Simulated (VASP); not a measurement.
Calculation: PBEsol GGA, VASP's PBE PAW potentials (set 64) (plane waves; VASP).

VASP input:

File POSCAR:
```
HfSe2
6.1690670
  0.3003658178  -0.5202488160   0.0000000000
  0.3003658178   0.5202488160   0.0000000000
  0.0000000000   0.0000000000   1.0000000728
Hf Se
1 2
Cartesian
  0.0000000000   0.0000000000   0.0000000000
  0.3003658178   0.1734166188   0.2549009909
  0.3003658178  -0.1734166188   0.7450990819
```

KPOINTS:
```
Automatic mesh
0
Gamma
9 9 5
0 0 0
```

### INCAR
```
LWAVE = F
ENCUT = 400   # plane-wave cut-off (eV)
LASPH = T
GGA = PS   # PBEsol
EDIFF = 1E-7   # SCF stop (eV)
NEDOS = 601
LORBIT = 11
SYSTEM = HfSe2
PREC = Accurate
ALGO = Normal   # blocked Davidson
NELM = 100   # most electronic steps
ISMEAR = -5   # tetrahedra, Bloechl
LREAL = F
LMAXMIX = 6   # l cut-off of mixed one-centre charges
ISIF = 2   # forces and stress, cell fixed
LCHARG = T
```

POTCAR, in this order: Hf_pv Se (PBE.64 set). Program: vasp_std.

Q: What will the output report for the number of irreducible k-points (NKPTS), number of bands (NBANDS), largest plane-wave count, number of space-group operations, FFT grid (NGX, NGY, NGZ)?

A: 
| Property | Result |
|---|---|
| number of irreducible k-points (NKPTS) | 50 |
| number of bands (NBANDS) | 15 |
| largest plane-wave count | 1353 |
| number of space-group operations | 12 |
| FFT grid (NGX, NGY, NGZ) | 24 × 24 × 40 |

The compound is HfSe2 in the 1T layered structure. It was relaxed first.
